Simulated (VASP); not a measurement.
Write the native input for VASP 6.6.1 that does the following.

```yaml
Task: relaxation of cell and atoms
Functional: PBE
Potentials_or_basis: VASP PAW PBE potentials, release 64 (Ga_d, Bi_d, Se)
Cutoff: 520 eV
k_mesh: 3 × 3 × 3
Occupations: gaussian, width 0.15 eV
Spin: no spin polarisation
Further_INCAR_settings: PREC = Normal; ALGO = Fast; EDIFF = 0.0001; IBRION = 2; EDIFFG = -0.08; NSW = 24; ISIF = 3
```

The structure of GaBiSe4 lies in POSCAR:

```
GaBiSe4
1.0
   -4.0076701800      4.0076701800      3.1632033600
    4.0076701800     -4.0076701800      3.1632033600
    4.0076701800      4.0076701800     -3.1632033600
Ga Bi Se
1 1 4
Direct
    0.0000000000      0.0000000000      0.0000000000
    0.5000000000      0.5000000000      0.0000000000
    0.4083474800      0.9083474800      0.8166949700
    0.9083474800      0.0916525200      0.5000000000
    0.5916525200      0.4083474800      0.5000000000
    0.0916525200      0.5916525200      0.1833050300
```

The cell was built by a generator and needn't be a form met in nature.

These files were run (other wordings do the same):

INCAR

```
ALGO     = Fast           # electronic algorithm
EDIFF    = 1E-4           # SCF threshold, eV
EDIFFG   = -0.08          # ionic threshold
ENCUT    = 520            # plane-wave cutoff, eV
GGA      = PE             # functional
IBRION   = 2              # ionic algorithm
ISIF     = 3              # what is computed and relaxed
ISMEAR   = 0              # smearing method
LASPH    = T              # aspherical terms in the spheres
LCHARG   = F              # write CHGCAR
LREAL    = F              # projectors in reciprocal space
LWAVE    = F              # write WAVECAR
NELM     = 60             # most SCF steps
NSW      = 24             # ionic steps
PREC     = Normal         # precision mode
SIGMA    = 0.15           # smearing width, eV
```

KPOINTS

```
k-points
0
Gamma
  3 3 3
```

Potentials or basis: VASP PAW PBE potentials, release 64 (Ga_d, Bi_d, Se).

The run is started by

```sh
$ cat potpaw_PBE.64/Ga_d/POTCAR potpaw_PBE.64/Bi_d/POTCAR potpaw_PBE.64/Se/POTCAR > POTCAR
$ mpirun -np 1 vasp_std > vasp.out
```

It gave:

The relaxed volume is 25.66 Å³/atom and the relaxed cell is a = 5.878 Å, b = 5.878 Å, c = 5.878 Å, α = 113.74°, β = 113.74°, γ = 101.23°. The space group after relaxing (to 0.05 Å) is I422 (No. 97) and the energy gained by relaxing is 751.3 meV/atom. The ionic steps are 22. The pressure after relaxing is 0.1 GPa and the largest force after relaxing is 0.005 eV/Å. The band gap on the k mesh is 0.18 eV, indirect (least direct gap 0.22 eV).

Caveat: the k mesh is coarse (spacing up to 0.42 Å⁻¹), so the values aren't converged; the volume moved by over 15 % at a fixed basis, so the end points are rough; spin-orbit coupling is left out, which as a rule narrows the gap of such compounds by several tenths of an eV; an odd mesh through Γ misses points on the zone boundary, where band edges often lie; the relaxation stopped at a loose force limit of 0.08 eV/Å, so its end isn't a converged minimum.

Run time: 9.9 min on 1 thread of Intel(R) Xeon(R) Platinum 8259CL CPU @ 2.50GHz (Skylake/Cascade Lake), on a shared host, peak memory 0.24 GiB.
